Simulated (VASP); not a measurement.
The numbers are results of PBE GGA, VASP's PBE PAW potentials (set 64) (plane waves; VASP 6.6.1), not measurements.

A VASP calculation is set up with these files.

### POSCAR
```
CaO(110) slab
25.3569990
  0.1349486010   0.0000000000   0.0000000000
  0.0000000000   0.1908461203   0.0000000000
  0.0000000000   0.0000000000   0.9999999847
Ca O
6 6
Direct
  0.0000000000   0.0000000000   0.3351600919
  0.5000000000   0.5000000000   0.3953043362
  0.0000000000   0.0000000000   0.4674963193
  0.5000000000   0.5000000000   0.5325036807
  0.0000000000   0.0000000000   0.6046956638
  0.5000000000   0.5000000000   0.6648399081
  0.5000000000   0.0000000000   0.3941278149
  0.0000000000   0.5000000000   0.3366128057
  0.5000000000   0.0000000000   0.5312205106
  0.0000000000   0.5000000000   0.4687794894
  0.5000000000   0.0000000000   0.6633871943
  0.0000000000   0.5000000000   0.6058721851
```

KPOINTS:
```
Automatic mesh
0
G
  6 4 1
```

INCAR:
```
SYSTEM = CaO(110) slab
PREC = Normal; ENCUT = 450; LREAL = F
LASPH = T
EDIFF = 1E-6; NELM = 100; NELMIN = 4
ALGO = Normal
ISMEAR = 0; SIGMA = 0.05
GGA = PE
LWAVE = F; LCHARG = F; LORBIT = 11
LVHAR = T
DIPOL = 0.5 0.5 0.5
LDIPOL = T; IDIPOL = 3
```

POTCAR, in this order: Ca_sv O (PBE.64 set). Program: vasp_std. Read from the step before: WAVECAR.

Problem. Predict the energy per atom (σ→0), band gap (on the k-mesh).

Solution. 
```
Item                               Value
------------------------  --------------
energy per atom (σ→0)     -6.155 eV/atom
band gap (on the k-mesh)         2.21 eV
```

**OSZICAR**
```
       N       E                     dE             d eps       ncg     rms          rms(c)
DAV:   1    -0.738592887090E+02   -0.73859E+02   -0.43394E-05  1708   0.306E-02    0.110E-02
DAV:   2    -0.738592858100E+02    0.28991E-05   -0.24970E-05  1451   0.208E-02    0.252E-03
DAV:   3    -0.738592858712E+02   -0.61229E-07   -0.23082E-06  1189   0.653E-03    0.149E-03
DAV:   4    -0.738592858571E+02    0.14092E-07   -0.31736E-07   932   0.267E-03
   1 F= -.73859286E+02 E0= -.73859286E+02  d E =-.387480E-12
```

The cell is a thin slab with vacuum, built from CaO (rock salt): (110) face.
